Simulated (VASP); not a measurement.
Consider the following.

```yaml
crystal:
  lattice:
    - [0.00000, 2.96987, 2.96987]
    - [2.96987, 0.00000, 2.96987]
    - [2.96987, 2.96987, 0.00000]
  atoms:
    - { symbol: Pb, position: [0.00000, 0.00000, 0.00000] }
    - { symbol: F, position: [0.25000, 0.25000, 0.25000] }
    - { symbol: F, position: [0.75000, 0.75000, 0.75000] }
```

Method: rev-vdW-DF2, VASP's PBE PAW potentials (set 64) (plane waves; VASP 6.6.1). Settings: 520 eV cut-off, 7×7×7 Γ-centred mesh, tetrahedra with Blöchl corrections, potentials Pb_d F.

Unless said otherwise, spin-orbit coupling is left out, though it shifts the bands of the heavy elements here.

Q: Tabulate the total density of states (states/eV per cell) against energy (eV; zero at the valence-band maximum or, without a gap, the Fermi level).

A: 
(E (eV), DOS (states/eV)): (-9.95, 0.00); (-9.59, 0.00); (-9.35, 0.00); (-8.99, 0.00); (-8.75, 0.00); (-8.39, 0.00); (-8.15, 0.00); (-7.79, 0.00); (-7.55, 0.00); (-7.19, 0.00); (-6.95, 0.00); (-6.59, 0.00); (-6.35, 1.51); (-5.99, 2.64); (-5.75, 1.17); (-5.39, 0.46); (-5.15, 0.27); (-4.79, 0.04); (-4.55, 0.00); (-4.19, 0.00); (-3.83, 0.00); (-3.59, 0.75); (-3.23, 3.82); (-2.99, 4.52); (-2.63, 2.13); (-2.39, 4.31); (-2.03, 4.87); (-1.79, 7.43); (-1.43, 1.53); (-1.19, 0.24); (-0.83, 0.48); (-0.59, 0.79); (-0.23, 2.53); (0.01, 3.19); (0.37, 0.00); (0.61, 0.00); (0.97, 0.00); (1.21, 0.00); (1.57, 0.00); (1.81, 0.00); (2.17, 0.00); (2.53, 0.00); (2.77, 0.00); (3.13, 0.00); (3.37, 0.00); (3.73, 0.00); (3.97, 0.00); (4.33, 0.00); (4.57, 0.17); (4.93, 0.97); (5.17, 3.69); (5.53, 1.50); (5.77, 0.36); (6.13, 0.06); (6.37, 0.53); (6.73, 1.33); (6.97, 2.44); (7.33, 2.46); (7.57, 5.30); (7.93, 0.04)
Within 2 eV below the valence-band maximum the largest weight inside VASP's projection spheres is F p.

The compound is PbF2 in the fluorite structure, the β form. The cell is close to equilibrium at this level, with a residual pressure of 0.08 GPa.
